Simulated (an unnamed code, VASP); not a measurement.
# Pt (Pt wire along [100], 4 atoms a period) in two plane-wave programs, part 2 of 2

Aim: how closely do two programs agree when they are given the same cell, functional and k mesh? Of the first pair: The structure shown is the start of the unnamed-code relaxation below; VASP solves that cell, so the two are compared at the walk's first step.

VASP 6.6.1 and the unnamed code.

So far: Starting point; the unnamed code: relaxation, PBE; VASP: single point, PBE, start cell, pair 1.

**3. VASP: single point, PBE, start cell, pair 1 (continued)**

Level of this step: PBE; plane waves and PAW (Pt) (VASP).

Numbers of over 12 decimals in the logs are rounded to 6 here.

Parts of OUTCAR (step 3):

```text
ion  position               nearest neighbor table
   1  0.387  0.387  0.000-   3 2.81   4 2.81   3 2.81   4 2.81   2 2.81
   2  0.613  0.613  0.000-   3 2.81   4 2.81   3 2.81   4 2.81   1 2.81
   3  0.387  0.613  0.500-   1 2.81   2 2.81   1 2.81   2 2.81   4 2.81
   4  0.613  0.387  0.500-   1 2.81   2 2.81   1 2.81   2 2.81   3 2.81

  LATTYP: Found a simple tetragonal cell.
 ALAT       =     8.7850000000
 C/A-ratio  =     0.4519066591

 Subroutine GETGRP returns: Found 16 space group operations
 (whereof  8 operations were pure point group operations)

The static configuration has the point symmetry D_2h.
 The point group associated with its full space group is D_4h.

 Found     11 irreducible k-points:

   k-points           NKPTS =     11   k-points in BZ     NKDIM =     11   number of bands    NBANDS=     26

   dimension x,y,z NGX =    60 NGY =   60 NGZ =   28
   dimension x,y,z NGXF=   120 NGYF=  120 NGZF=   56

   ENCUT  =  400.0 eV  29.40 Ry    5.42 a.u.  14.33 14.33  6.47*2*pi/ulx,y,z

   NELECT =      40.0000    total number of electrons

 k-points in reciprocal lattice and weights: Automatic mesh
   0.00000000  0.00000000  0.00000000       0.048
   0.00000000  0.00000000  0.04761905       0.095
   0.00000000  0.00000000  0.09523810       0.095
   0.00000000  0.00000000  0.14285714       0.095
   0.00000000  0.00000000  0.19047619       0.095
   0.00000000  0.00000000  0.23809524       0.095
   0.00000000  0.00000000  0.28571429       0.095
   0.00000000  0.00000000  0.33333333       0.095
   0.00000000  0.00000000  0.38095238       0.095
   0.00000000  0.00000000  0.42857143       0.095
   0.00000000  0.00000000  0.47619048       0.095

 average (electrostatic) potential at core
       1 -74.5303       2 -74.5303       3 -74.5303       4 -74.5303

 E-fermi :  -1.8632

 k-point     1 :       0.0000    0.0000    0.0000
  band No.  band energies     occupation
    ...
     16      -2.1209      1.98852
     17      -2.1209      1.98852
     18      -2.0435      1.94714
     19      -2.0435      1.94714
     20      -1.9431      1.66354
     21      -1.6414      0.02343
     22      -1.6414      0.02343
     23      -1.1908      0.00000
     24       0.9749      0.00000
     25       0.9791      0.00000
    ...

 k-point     2 :       0.0000    0.0000    0.0476
  band No.  band energies     occupation
    ...
     16      -2.1350      1.99133
     17      -2.1350      1.99133
     18      -2.0321      1.93400
     19      -2.0321      1.93400
     20      -1.9452      1.67527
     21      -1.6254      0.01706
     22      -1.6254      0.01706
     23      -1.2422      0.00001
     24       0.9832      0.00000
     25       1.0039      0.00000
    ...

 k-point     3 :       0.0000    0.0000    0.0952
  band No.  band energies     occupation
    ...
     16      -2.1511      1.99371
     17      -2.1511      1.99371
     18      -2.0190      1.91510
     19      -2.0190      1.91510
     20      -1.9507      1.70403
     21      -1.5753      0.00629
     22      -1.5753      0.00629
     23      -1.3781      0.00012
     24       0.9925      0.00000
     25       1.0885      0.00000
    ...

  Total       -6.2351001     -6.2351001     -9.0314157      0.0000000      0.0000000      0.0000000
  in kB      -32.6046826    -32.6046826    -47.2272195      0.0000000      0.0000000      0.0000000
  external PRESSURE =     -37.4788615 kB  Pullay stress =       0.0000000 kB

  energy-cutoff  :      400.00
  volume of cell :      306.39
      direct lattice vectors                 reciprocal lattice vectors
     8.785000000  0.000000000  0.000000000     0.113830393  0.000000000  0.000000000
     0.000000000  8.785000000  0.000000000     0.000000000  0.113830393  0.000000000
     0.000000000  0.000000000  3.970000000     0.000000000  0.000000000  0.251889169

 POSITION                                       TOTAL-FORCE (eV/Angst)
 -----------------------------------------------------------------------------------
      3.40000      3.40000      0.00000         1.515777      1.515777     -0.000000
      5.38500      5.38500      0.00000        -1.515777     -1.515777      0.000000
      3.40000      5.38500      1.98500         1.515777     -1.515777      0.000000
      5.38500      3.40000      1.98500        -1.515777      1.515777      0.000000
 -----------------------------------------------------------------------------------
    total drift:                                0.000000     -0.000000     -0.000000

  FREE ENERGIE OF THE ION-ELECTRON SYSTEM (eV)
  ---------------------------------------------------
  free  energy   TOTEN  =       -15.9134913693 eV

  energy  without entropy=      -15.7926833128  energy(sigma->0) =      -15.85308734

 total charge
# of ion       s       p       d       tot
------------------------------------------
    1        0.527   0.212   8.136   8.874
    2        0.527   0.212   8.136   8.874
    3        0.527   0.212   8.136   8.874
    4        0.527   0.212   8.136   8.874
--------------------------------------------------
tot          2.107   0.848  32.543  35.498

[... 3 further parts left out ...]
```

**4. Comparison**

Known differences besides the potentials themselves: the data sets hold 72 valence electrons in the unnamed code (on its PAW soft_1 files) and 40 in VASP; the cutoff is 420 eV in the unnamed code and 400 eV in VASP. Total energies have different zeros and are not compared.

Forces (eV/Å; atoms numbered as in POSCAR):

```csv
atom,"unnamed code x, y, z","VASP x, y, z"
Pt1,"1.511, 1.511, 0.000","1.516, 1.516, 0.000"
Pt2,"-1.511, -1.511, 0.000","-1.516, -1.516, 0.000"
Pt3,"1.511, -1.511, 0.000","1.516, -1.516, 0.000"
Pt4,"-1.511, 1.511, 0.000","-1.516, 1.516, 0.000"
```

The forces differ by 4.2 meV/Å r.m.s., which is 0.3 % of the r.m.s. force of 1.238 eV/Å (both taken over all components).

**5. The unnamed code: relaxation, PBE**

This run makes the geometry at which the two programs are then compared. The cell compared in this pair holds 294.86 Å³, against 306.39 Å³ for the pair before.

The structure compared here is the end of the unnamed-code relaxation.

This is the run of step 2 again, met here at its other cell.

**6. VASP: single point, PBE, cell relaxed in part, pair 2**

The same cell, functional, mesh and smearing now go to VASP, with its own data sets.

INCAR

```
SYSTEM = Pt
PREC = Accurate
ENCUT = 500
EDIFF = 1E-06
NELM = 120
ISMEAR = -1
SIGMA = 0.05
LREAL = .FALSE.
ALGO = Normal
GGA = PE
NBANDS = 26
LASPH = .TRUE.
LORBIT = 11
LWAVE = .FALSE.
LCHARG = .FALSE.
ISIF = 2
GGA_COMPAT = .FALSE.
```

POSCAR

```
Pt
1.0
    8.7850000000      0.0000000000      0.0000000000
    0.0000000000      8.7850000000      0.0000000000
    0.0000000000      0.0000000000      3.8205982675
Pt
4
Direct
    0.3948541950      0.3948541950      0.0000000000
    0.6051458050      0.6051458050      0.0000000000
    0.3948541950      0.6051458050      0.5000000000
    0.6051458050      0.3948541950      0.5000000000
```

KPOINTS

```
Automatic mesh
0
Gamma
1 1 21
0 0 0
```

Potentials, in the order of the species: Pt (PBE family, release 64).

On the command line:

```console
> mpirun -np 1 vasp_std
```

The program printed:

```text
[... set-up lines as in an earlier step ...]
 entering main loop
       N       E                     dE             d eps       ncg     rms          rms(c)
DAV:   1     0.246295380510E+03    0.24630E+03   -0.14965E+04   572   0.117E+03
DAV:   2     0.516222027433E+01   -0.24113E+03   -0.22733E+03   800   0.204E+02
DAV:   3    -0.170522134268E+02   -0.22214E+02   -0.21208E+02   720   0.633E+01
DAV:   4    -0.176586183200E+02   -0.60640E+00   -0.59527E+00   636   0.105E+01
[...]
DAV:  14    -0.165817008326E+02   -0.21877E-04   -0.56993E-06   494   0.129E-02    0.247E-03
DAV:  15    -0.165817033083E+02   -0.24757E-05   -0.10477E-06   492   0.454E-03    0.116E-03
DAV:  16    -0.165817042229E+02   -0.91453E-06   -0.26287E-07   354   0.229E-03
   1 F= -.16581704E+02 E0= -.16524089E+02  d E =-.115230E+00
```

Parts of OUTCAR (step 6):

```text
  Total       -0.1905794     -0.1905794     -0.1045703      0.0000000      0.0000000      0.0000000
  in kB       -1.0355514     -1.0355514     -0.5682039      0.0000000      0.0000000      0.0000000
  external PRESSURE =      -0.8797689 kB  Pullay stress =       0.0000000 kB

 POSITION                                       TOTAL-FORCE (eV/Angst)
 -----------------------------------------------------------------------------------
      3.46879      3.46879      0.00000         0.012598      0.012598      0.000000
      5.31621      5.31621      0.00000        -0.012598     -0.012598     -0.000000
      3.46879      5.31621      1.91030         0.012598     -0.012598     -0.000000
      5.31621      3.46879      1.91030        -0.012598      0.012598      0.000000
 -----------------------------------------------------------------------------------
    total drift:                                0.000000      0.000000     -0.000000

  FREE ENERGIE OF THE ION-ELECTRON SYSTEM (eV)
  ---------------------------------------------------
  free  energy   TOTEN  =       -16.5817042229 eV

  energy  without entropy=      -16.4664737797  energy(sigma->0) =      -16.52408900

[... 1 part as in an earlier step ...]

[... 2 further parts left out ...]
[key lines of the parts left out:]
E-fermi :  -1.5704
```

**7. Differences**

What differs besides the data sets and the points named for the pairs above, as far as they apply: the data sets hold 72 valence electrons in the unnamed code (on its PAW soft_1 files) and 40 in VASP; the cutoff is 420 eV in the unnamed code and 500 eV in VASP; the unnamed code's pressure holds a Pulay correction, VASP's none. Total energies have different zeros and are not compared.

Both answers:

```csv
quantity,unnamed code,VASP,difference
pressure (GPa),-0.03,-0.09,+0.06
```

The largest component of a force difference here is 11 meV/Å.

**8. Results**

```
r.m.s. force difference (single point, PBE, start cell, pair 1)           : 0.34 % of the r.m.s. force
difference in pressure (single point, PBE, cell relaxed in part, pair 2)  : 0.057 GPa
r.m.s. force difference (single point, PBE, cell relaxed in part, pair 2) : 8.9 meV/Å
```

The r.m.s. force difference is 8.9 meV/Å (single point, PBE, cell relaxed in part, pair 2), within the 12 meV/Å picked in this series as the mark of a large difference. The data sets hold unlike numbers of valence electrons (72 in the unnamed code and 40 in VASP), so part of the differences may come from the potentials. Such differences can come from data sets, numerical settings and the points named under the comparisons, not from the functional's error against experiment.

[Lines on the potential files, build, host, timing and source positions are cut from VASP's logs without a mark.]

[Logs are printed without paths, hosts, clocks, repeated set-up lines and the standing remarks that a program may print on its own settings, such as how far it seeks lower states.]

[Hosts, paths, dates, database ids (printed as entryN), source tags and the programs' standing remarks are cut or masked in the printed files.]

[VASP runs that did not converge can be left out without a line of their own.]
